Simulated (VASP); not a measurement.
```cif
data_bi2se3
_symmetry_space_group_name_H-M 'P 1'
_symmetry_Int_Tables_number 1
_cell_length_a 4.1218
_cell_length_b 4.1218
_cell_length_c 25.2000
_cell_angle_alpha 90.000
_cell_angle_beta 90.000
_cell_angle_gamma 120.000
_cell_volume 370.77
loop_
_atom_site_label
_atom_site_type_symbol
_atom_site_fract_x
_atom_site_fract_y
_atom_site_fract_z
_atom_site_occupancy
Se1 Se 0.33333 0.66667 0.36056 1
Se2 Se 0.00000 0.00000 0.50000 1
Se3 Se 0.66667 0.33333 0.63944 1
Bi4 Bi 0.66667 0.33333 0.42335 1
Bi5 Bi 0.33333 0.66667 0.57665 1
_calc_subject 'A slab model of Bi2Se3 quintuple layer monolayer'
_calc_method 'PBE with D3(BJ); plane waves and PAW (Se, Bi) (and 1 further level or step)'
_calc_program 'VASP 6.6.1'
_calc_settings_of_one_run 'PAW datasets (Se, Bi), PAW release PBE 64, 12×12×1 k-mesh, ENCUT 400 eV, ISMEAR -1, SIGMA 0.05 eV'
_calc_notes 'Values taken over the cell’s volume include its vacuum. Semilocal band edges put the ionisation potential too low and the gap too small. Spin-orbit coupling is left out, which matters for the heavy elements here.'
_calc_ionisation_potential_of_the_clean_slab '5.94 eV'
_calc_polarisability_per_area_of_the_slab_or_monolayer '0.710 Å'
```

Measured cost of this study's runs, whether or not they are used above (VASP, PBE+D3(BJ), Bi2Se3, 5 atoms, k-mesh 12×12×1), all on 2 MPI ranks of Intel Xeon Platinum 8488C (Sapphire Rapids), shared host:

| run | cutoff | runs | wall time |
| --- | --- | --- | --- |
| cell relaxation | 400 eV | 1 | 3.1 min |
| SCF and DOS | 300 eV | 1 | 38 s |
| SCF | 300 eV | 2 | 29 to 43 s each |

[Lines on the potential files, build, host, timing and source positions are cut from VASP's logs without a mark.]

[Logs are printed without paths, hosts, clocks, repeated set-up lines and the standing remarks that a program may print on its own settings, such as how far it seeks lower states.]

[Hosts, paths, dates, database ids (printed as entryN), source tags and the programs' standing remarks are cut or masked in the printed files.]

[Runs that stopped without an error message from VASP are left out.]

[In band tables of VASP the shares of atoms and orbitals are scaled to a sum of 1 inside the atoms' spheres.]
